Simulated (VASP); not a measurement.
All values below come from exact exchange on PBE orbitals, VASP's PBE PAW potentials (set 64) (plane waves; VASP).

Input for VASP

**POSCAR**
```
Si
1
    0.0000000000     2.7155000000     2.7155000000
    2.7155000000     0.0000000000     2.7155000000
    2.7155000000     2.7155000000     0.0000000000
Si
2
Direct
  0.0000000000   0.0000000000   0.0000000000
  0.2500000000   0.2500000000   0.2500000000
```

### KPOINTS
```
kpoints
0
gamma
 4 4 4
```

**INCAR**
```
! general
SYSTEM  =Si
PREC    =Normal
ENCUT   =350
LREAL   =F
LASPH   =T
ISYM    =3

! electronic loop
EDIFF   =1E-8
NELM    =1
ALGO    =Eigenval

! smearing
ISMEAR  =0
SIGMA   =0.01

! functional
GGA     =PE
AGGAC   =0.0
ALDAC   =0.0
LHFCALC =T
AEXX    =1.0
PRECFOCK=Normal

! output
LWAVE   =F
LCHARG  =F
```

POTCAR, in this order: Si_GW (PBE.64 set). Program: vasp_std. Read from the step before: WAVECAR.

The run wrote:

### OSZICAR
```
       N       E                     dE             d eps       ncg     rms          rms(c)
EIG:   1    -0.185296817861E+02   -0.18530E+02    0.00000E+00     0   0.000E+00
   1 F= -.18529682E+02 E0= -.18529682E+02  d E =-.102787E-16
```

OUTCAR:
```
------------------------ aborting loop because EDIFF is reached ----------------------------------------
  volume of cell :       40.05
      direct lattice vectors                 reciprocal lattice vectors
     0.000000000  2.715500000  2.715500000    -0.184128153  0.184128153  0.184128153
     2.715500000  0.000000000  2.715500000     0.184128153 -0.184128153  0.184128153
     2.715500000  2.715500000  0.000000000     0.184128153  0.184128153 -0.184128153
 POSITION                                       TOTAL-FORCE (eV/Angst)
 -----------------------------------------------------------------------------------
      0.00000      0.00000      0.00000         0.000000     -0.000000     -0.000000
      1.35775      1.35775      1.35775        -0.000000      0.000000      0.000000
 -----------------------------------------------------------------------------------
    total drift:                                0.000001      0.000000      0.000000
  FREE ENERGIE OF THE ION-ELECTRON SYSTEM (eV)
  ---------------------------------------------------
  free  energy   TOTEN  =       -18.5296817861 eV

  energy  without entropy=      -18.5296817861  energy(sigma->0) =      -18.52968179

  exchange ACFDT corr.  =        -0.00000000  see jH, gK, PRB 81, 115126
```
(Selected blocks of OUTCAR.)

The energy is that of exact exchange on fixed PBE orbitals, with no correlation energy in it.

The compound is Si in the diamond structure. The cell was not relaxed at this level. The k-mesh is coarse (spacing up to 0.50 per Å, 2π included), so the numbers may not be converged in it.
